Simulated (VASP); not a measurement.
Bulk AlP (zinc blende) strained as in a (110) film, without vacuum or surfaces: strain along the in-plane [001] axis, the other in-plane axis held fixed, normal axis and ions relaxed with LDA. Gaps from LDA in VASP (PAW), over mesh and path in the film cell's folded zone.

```json
[
 {"strain (%)": "-1", "gap (eV)": "1.301"},
 {"strain (%)": "+1", "gap (eV)": "1.376"}
]
```

**Question.** Take the line through the two rows and predict the gap at +2 %.

**Answer.** The slope is 0.037 eV per cent, which gives 1.338 + (0.037)(+2) = 1.41 eV. The run gave 1.33 eV, -0.08 eV from the line, so the dependence isn't linear over this range; another valley or band may have taken over.

The compound is AlP in the zinc blende structure.
